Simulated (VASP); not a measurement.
## Ag(110): what the settings do to the work function

Wanted: the error that each setting leaves in the work function or ionisation potential of Ag(110).

Program: VASP 6.6.1. Level of theory: PBEsol; plane waves and PAW (Ag), in the first sound run; inputs show where later runs differ. Results are calculated unless marked as measured.

### Step 1. The starting structure

The cell holds 7 atoms: 7 Ag. Its edges and angles: a = 4.090 Å, b = 2.892 Å, c = 26.676 Å, α = 90.0°, β = 90.0°, γ = 90.0°. Vacuum lies along c.

Coordinates:

```xyz
7
Lattice="4.0900 0.0000 0.0000 0.0000 2.8921 0.0000 0.0000 0.0000 26.6762" Properties=species:S:1:pos:R:3
Ag    0.0000    0.0000    9.0000
Ag    2.0450    1.4460   10.4460
Ag    0.0000    0.0000   11.8921
Ag    2.0450    1.4460   13.3381
Ag    0.0000    0.0000   14.7841
Ag    2.0450    1.4460   16.2302
Ag    0.0000    0.0000   17.6762
```

### Step 2. The base run

The base run sets the number that all others are held against.

The input, INCAR:

```
SYSTEM = Ag
PREC = Normal
ENCUT = 350
EDIFF = 1E-06
NELM = 120
ISMEAR = 1
SIGMA = 0.1
LREAL = .FALSE.
ALGO = Normal
GGA = PS
NBANDS = 47
LORBIT = 11
LWAVE = .FALSE.
LCHARG = .FALSE.
KPAR = 4
IDIPOL = 3
LDIPOL = .TRUE.
DIPOL = 0.5 0.5 0.5
LVHAR = .TRUE.
LVACPOTAV = .TRUE.
NEDOS = 1500
```

The input, POSCAR:

```
Ag
1.0
    4.0900000000      0.0000000000      0.0000000000
    0.0000000000      2.8920667351      0.0000000000
    0.0000000000      0.0000000000     26.6762002052
Ag
7
Direct
    0.0000000000      0.0000000000      0.3373793843
    0.5000000000      0.5000000000      0.3915862562
    0.0000000000      0.0000000000      0.4457931281
    0.5000000000      0.5000000000      0.5000000000
    0.0000000000      0.0000000000      0.5542068719
    0.5000000000      0.5000000000      0.6084137438
    0.0000000000      0.0000000000      0.6626206157
```

The input, KPOINTS:

```
Automatic mesh
0
Gamma
6 9 1
0 0 0
```

PAW data sets: Ag (PBE family, release 64).

The run is started by

```sh
$ mpirun -np 4 vasp_std
```

Output:

```text
[banner, memory and clock lines left out]
running    4 mpi-ranks, on    1 nodes
 distrk:  each k-point on    1 cores,    4 groups
 distr:  one band on    1 cores,    1 groups

 POSCAR found type information on POSCAR Ag
 POSCAR found :  1 types and       7 ions
|                                                                             |
|               ----> ADVICE to this user running VASP <----                  |
|                                                                             |
|     You enforced a specific xc type in the INCAR file but a different       |
|     [... a line on the potential file left out ...]
|     I HOPE YOU KNOW WHAT YOU ARE DOING!                                     |
|                                                                             |

 LDA part: xc-table for (Slater+PW92), standard interpolation
 POSCAR, INCAR and KPOINTS ok, starting setup
 FFT: planning ... GRIDC
 FFT: planning ... GRID_SOFT
 FFT: planning ... GRID
 WAVECAR not read
 entering main loop
       N       E                     dE             d eps       ncg     rms          rms(c)
DAV:   1     0.401244947742E+03    0.40124E+03   -0.28923E+04  1928   0.103E+03
DAV:   2    -0.864326150663E+01   -0.40989E+03   -0.38721E+03  2143   0.258E+02
DAV:   3    -0.232959180268E+02   -0.14653E+02   -0.14365E+02  2112   0.492E+01
DAV:   4    -0.235100690872E+02   -0.21415E+00   -0.21404E+00  2240   0.613E+00
DAV:   5    -0.235139205944E+02   -0.38515E-02   -0.38511E-02  2225   0.796E-01    0.128E+01
DAV:   6    -0.214696658126E+02    0.20443E+01   -0.75727E+00  1943   0.169E+01    0.789E+00
DAV:   7    -0.213980749951E+02    0.71591E-01   -0.17430E-01  1994   0.258E+00    0.422E+00
DAV:   8    -0.213775098609E+02    0.20565E-01   -0.43194E-02  2007   0.310E+00    0.560E-01
DAV:   9    -0.213748148422E+02    0.26950E-02   -0.84458E-03  2090   0.143E+00    0.176E-01
DAV:  10    -0.213747355824E+02    0.79260E-04   -0.20206E-03  2078   0.473E-01    0.462E-02
DAV:  11    -0.213747027681E+02    0.32814E-04   -0.25293E-04  2045   0.177E-01    0.344E-02
DAV:  12    -0.213746366215E+02    0.66147E-04   -0.13825E-04  2023   0.918E-02    0.199E-02
DAV:  13    -0.213746694358E+02   -0.32814E-04   -0.50903E-05  2027   0.878E-02    0.139E-02
DAV:  14    -0.213747711145E+02   -0.10168E-03   -0.68537E-05  1937   0.600E-02    0.681E-03
DAV:  15    -0.213748550184E+02   -0.83904E-04   -0.11296E-05  1950   0.264E-02    0.536E-03
DAV:  16    -0.213749187355E+02   -0.63717E-04   -0.36022E-06  1383   0.102E-02    0.207E-03
DAV:  17    -0.213749544185E+02   -0.35683E-04   -0.14111E-06  1309   0.425E-03    0.186E-03
DAV:  18    -0.213749813866E+02   -0.26968E-04   -0.18903E-06  1304   0.566E-03    0.944E-04
DAV:  19    -0.213749865992E+02   -0.52126E-05   -0.22773E-07  1309   0.258E-03    0.446E-04
DAV:  20    -0.213749898031E+02   -0.32039E-05   -0.15997E-07  1267   0.280E-03    0.240E-04
DAV:  21    -0.213749924132E+02   -0.26101E-05   -0.70247E-08  1228   0.751E-04    0.197E-04
DAV:  22    -0.213749941657E+02   -0.17524E-05   -0.29607E-08  1214   0.811E-04    0.991E-05
DAV:  23    -0.213749952517E+02   -0.10860E-05   -0.18929E-08  1242   0.378E-04    0.662E-05
DAV:  24    -0.213749954744E+02   -0.22279E-06   -0.26221E-09  1150   0.138E-04
|                                                                             |
|           W    W    AA    RRRRR   N    N  II  N    N   GGGG   !!!           |
|           W    W   A  A   R    R  NN   N  II  NN   N  G    G  !!!           |
|           W    W  A    A  R    R  N N  N  II  N N  N  G       !!!           |
|           W WW W  AAAAAA  RRRRR   N  N N  II  N  N N  G  GGG   !            |
|           WW  WW  A    A  R   R   N   NN  II  N   NN  G    G                |
|           W    W  A    A  R    R  N    N  II  N    N   GGGG   !!!           |
|                                                                             |
|     Did not find any points to average over, which means that no vacuum     |
|     field-free region was found. Please increase the size of  your cell     |
|     in the dimension of the dipole correction to obtain accurate            |
|     workfunction values.                                                    |
|                                                                             |

   1 F= -.21374995E+02 E0= -.21374248E+02  d E =-.224144E-02
```

The job ended after 75 s (4 MPI ranks of AMD EPYC 7571, shared host; peak memory 0.91 GiB).

The logs omit lines about the potential files and the build; timing stands in the text.

From OUTCAR (step 2):

```text
ion  position               nearest neighbor table
   1  0.000  0.000  0.337-   3 2.89   2 2.89   2 2.89   2 2.89   2 2.89
   2  0.500  0.500  0.392-   4 2.89   3 2.89   1 2.89   1 2.89   3 2.89   1 2.89   3 2.89   1 2.89
                             3 2.89
   3  0.000  0.000  0.446-   1 2.89   5 2.89   4 2.89   2 2.89   2 2.89   4 2.89   2 2.89   4 2.89
                             2 2.89   4 2.89
   4  0.500  0.500  0.500-   2 2.89   6 2.89   5 2.89   3 2.89   3 2.89   5 2.89   3 2.89   5 2.89
                             3 2.89   5 2.89
   5  0.000  0.000  0.554-   3 2.89   7 2.89   6 2.89   4 2.89   4 2.89   6 2.89   4 2.89   6 2.89
                             4 2.89   6 2.89
   6  0.500  0.500  0.608-   4 2.89   5 2.89   7 2.89   5 2.89   7 2.89   5 2.89   7 2.89   5 2.89
                             7 2.89
   7  0.000  0.000  0.663-   5 2.89   6 2.89   6 2.89   6 2.89   6 2.89

  LATTYP: Found a simple orthorhombic cell.
 ALAT       =     2.8920667351
 B/A-ratio  =     1.4142135624
 C/A-ratio  =     9.2239227683

 Subroutine GETGRP returns: Found  8 space group operations
 (whereof  8 operations were pure point group operations)

The static configuration has the point symmetry D_2h.

 Found     20 irreducible k-points:

   k-points           NKPTS =     20   k-points in BZ     NKDIM =     20   number of bands    NBANDS=     47

   dimension x,y,z NGX =    20 NGY =   14 NGZ =  126
   dimension x,y,z NGXF=    40 NGYF=   28 NGZF=  252

   ENCUT  =  350.0 eV  25.72 Ry    5.07 a.u.   6.24  4.41 40.69*2*pi/ulx,y,z

   NELECT =      77.0000    total number of electrons

 k-points in reciprocal lattice and weights: Automatic mesh
   0.00000000  0.00000000  0.00000000       0.019
   0.16666667  0.00000000  0.00000000       0.037
   0.33333333  0.00000000  0.00000000       0.037
   0.50000000  0.00000000  0.00000000       0.019
   0.00000000  0.11111111  0.00000000       0.037
   0.16666667  0.11111111  0.00000000       0.074
   0.33333333  0.11111111  0.00000000       0.074
   0.50000000  0.11111111  0.00000000       0.037
   0.00000000  0.22222222  0.00000000       0.037
[...]
0.33333333  0.44444444  0.00000000       0.074
   0.50000000  0.44444444  0.00000000       0.037

 dipolmoment           0.000000      0.000000     -0.000000 electrons x Angstroem

 average (electrostatic) potential at core
       1 -78.0866       2 -78.4232       3 -78.4484       4 -78.5070       5 -78.4484
       6 -78.4232       7 -78.0866

 E-fermi :   0.4991

 k-point     1 :       0.0000    0.0000    0.0000
  band No.  band energies     occupation
    ...
     35      -2.4469      2.00000
     36      -2.3549      2.00000
     37      -2.2581      2.00000
     38      -2.2351      2.00000
     39      -0.8607      2.00000
     40       0.9387     -0.00000
     41       2.7050      0.00000
     42       2.8738      0.00000
     43       4.3389      0.00000
     44       4.3717      0.00000
    ...

 k-point     2 :       0.1667    0.0000    0.0000
  band No.  band energies     occupation
    ...
     35      -2.4844      2.00000
     36      -2.3348      2.00000
     37      -2.3305      2.00000
     38      -2.2881      2.00000
     39      -0.7422      2.00000
     40       1.0434     -0.00000
     41       1.2282     -0.00000
     42       2.5545      0.00000
     43       3.0069      0.00000
     44       4.1068      0.00000
    ...

 k-point     3 :       0.3333    0.0000    0.0000
  band No.  band energies     occupation
    ...
     37      -2.3668      2.00000
     38      -2.1933      2.00000
     39      -1.0649      2.00000
     40      -0.3825      2.00000
     41       0.2786      2.00782
     42       1.3480     -0.00000
     43       1.8859     -0.00000
     44       2.6405      0.00000
     45       4.9675      0.00000
     46       5.4220      0.00000
    ...

  Total       -4.3985972     -5.2036910     -3.7099712     -0.0000000      0.0000000      0.0000000
  in kB      -22.3341378    -26.4220494    -18.8375983     -0.0000000      0.0000000      0.0000000
  external PRESSURE =     -22.5312618 kB  Pullay stress =       0.0000000 kB

  energy-cutoff  :      350.00
  volume of cell :      315.54
      direct lattice vectors                 reciprocal lattice vectors
     4.090000000  0.000000000  0.000000000     0.244498778  0.000000000  0.000000000
     0.000000000  2.892066735  0.000000000     0.000000000  0.345773487  0.000000000
     0.000000000  0.000000000 26.676200205     0.000000000  0.000000000  0.037486598

 POSITION                                       TOTAL-FORCE (eV/Angst)
 -----------------------------------------------------------------------------------
      0.00000      0.00000      9.00000         0.000000      0.000000      0.480360
      2.04500      1.44603     10.44603         0.000000      0.000000     -0.198466
      0.00000      0.00000     11.89207         0.000000      0.000000     -0.015721
      2.04500      1.44603     13.33810         0.000000      0.000000      0.000000
      0.00000      0.00000     14.78413         0.000000      0.000000      0.015721
      2.04500      1.44603     16.23017         0.000000      0.000000      0.198466
      0.00000      0.00000     17.67620         0.000000      0.000000     -0.480360
 -----------------------------------------------------------------------------------
    total drift:                                0.000000      0.000000      0.000000

  FREE ENERGIE OF THE ION-ELECTRON SYSTEM (eV)
  ---------------------------------------------------
  free  energy   TOTEN  =       -21.3749954744 eV

  energy  without entropy=      -21.3727540375  energy(sigma->0) =      -21.37424833

 vacuum level on the upper side and lower side of the slab         4.723         4.723

 total charge
# of ion       s       p       d       tot
------------------------------------------
    1        0.417   0.167   9.195   9.780
    2        0.410   0.277   9.146   9.833
    3        0.415   0.295   9.148   9.858
    4        0.411   0.303   9.140   9.854
    5        0.415   0.295   9.148   9.858
    6        0.410   0.277   9.146   9.833
    7        0.417   0.167   9.195   9.780
--------------------------------------------------
tot          2.894   1.783  64.120  68.796

[... 3 further parts left out ...]
```

This run has no spin polarisation. Its electron count is odd, so without a moment it is a metal by construction. The PAW data sets were made with PBE, which is usual practice but a small mismatch for other functionals.

This step gave:

```yaml
electronic_cycles: 24
electrons: 77
free_energy_toten: -21.37 eV
energy_at_zero_smearing: -21.37 eV
fermi_energy: 0.4991 eV
metallic: yes
dipole_moment: 0, 0, 0 e·Å
vacuum_levels: 4.723, 4.723 eV
work_functions_of_the_upper_and_lower_face: 4.224, 4.224 eV
highest_filled_level_below_the_vacuum: 4.224 eV
```

The planar average of the electrostatic potential oscillates, so the rows of the table below give means over windows of 1.48 Å about each position, cut where the curve ends. Its maxima inside the range that stand out by 2 % of the span (Å: eV): 9.7: -6.14, 11.2: -6.35, 12.6: -6.29, 14.1: -6.29, 15.5: -6.35, 16.9: -6.14. Its minima: 9.0: -9.59, 10.5: -10.0, 11.9: -10.1, 13.3: -10.1, 14.8: -10.1, 16.2: -10.0, 17.7: -9.59.

Zero at the Fermi level. Planar average of the electrostatic potential against height; means over each step:

| height (Å) | planar average of the electrostatic potential (eV) |
| --- | --- |
| 0.74 | 4.23 |
| 2.22 | 4.23 |
| 3.70 | 4.23 |
| 5.18 | 4.22 |
| 6.66 | 4.12 |
| 8.14 | -0.895 |
| 9.62 | -8.02 |
| 11.10 | -8.24 |
| 12.58 | -8.24 |
| 14.06 | -8.24 |
| 15.54 | -8.24 |
| 17.02 | -8.04 |
| 18.50 | -1.21 |
| 19.98 | 4.11 |
| 21.46 | 4.22 |
| 22.94 | 4.23 |
| 24.42 | 4.23 |
| 25.90 | 4.23 |

Density of states in the PAW spheres, an atom over height of the layer and energy from the Fermi level.

Values in states/eV, 22 rows by 7 columns, each cell a mean:
```
0.14 0.13 0.11 0.11 0.11 0.13 0.14
0.20 0.21 0.21 0.22 0.21 0.21 0.20
0.13 0.11 0.11 0.08 0.11 0.11 0.13
0.15 0.14 0.15 0.10 0.15 0.14 0.15
0.27 0.27 0.35 0.31 0.35 0.27 0.27
0.10 0.11 0.12 0.12 0.12 0.11 0.10
0.11 0.14 0.12 0.12 0.12 0.14 0.11
0.16 0.18 0.15 0.17 0.15 0.18 0.16
1.62 1.59 1.71 1.51 1.71 1.59 1.62
4.08 3.58 2.98 3.30 2.98 3.58 4.08
4.41 2.39 2.85 2.53 2.85 2.39 4.41
4.16 2.71 2.62 2.31 2.62 2.71 4.16
3.46 2.71 2.96 2.69 2.96 2.71 3.46
2.71 3.21 2.82 3.59 2.82 3.21 2.71
1.84 2.92 1.96 1.99 1.96 2.92 1.84
1.05 2.43 2.34 2.11 2.34 2.43 1.05
0.53 1.99 2.82 2.88 2.82 1.99 0.53
0.14 0.53 0.91 1.11 0.91 0.53 0.14
0.02 0.05 0.07 0.07 0.07 0.05 0.02
0.01 0.04 0.07 0.08 0.07 0.04 0.01
0.00 0.02 0.03 0.03 0.03 0.02 0.00
0.00 0.00 0.00 0.00 0.00 0.00 0.00
```
Columns: height of the layer (Å) from 9 to 17.7; rows upwards: energy from the Fermi level (eV) from -7.9 to 0.5.

Force by atom:

| atom | x (eV/Å) | y (eV/Å) | z (eV/Å) | size |
| --- | --- | --- | --- | --- |
| Ag1 | 0.000 | 0.000 | 0.480 | 0.480 |
| Ag2 | 0.000 | 0.000 | -0.198 | 0.198 |
| Ag3 | 0.000 | 0.000 | -0.016 | 0.016 |
| Ag4 | 0.000 | 0.000 | 0.000 | 0.000 |
| Ag5 | 0.000 | 0.000 | 0.016 | 0.016 |
| Ag6 | 0.000 | 0.000 | 0.198 | 0.198 |
| Ag7 | 0.000 | 0.000 | -0.480 | 0.480 |

The highest filled level lies 4.22 eV below the vacuum at the upper face.

The map of layer states is cut here 0.5 eV above the Fermi level, so it leaves out the states above that.

(Part 1 of 5 ends here.)

[Lines on the potential files, build, host, timing and source positions are cut from VASP's logs without a mark.]

[Logs are printed without paths, hosts, clocks, repeated set-up lines and the standing remarks that a program may print on its own settings, such as how far it seeks lower states.]

[Hosts, paths, dates, database ids (printed as entryN), source tags and the programs' standing remarks are cut or masked in the printed files.]

[Runs that stopped without an error message from VASP are left out.]

[In band tables of VASP the shares of atoms and orbitals are scaled to a sum of 1 inside the atoms' spheres.]
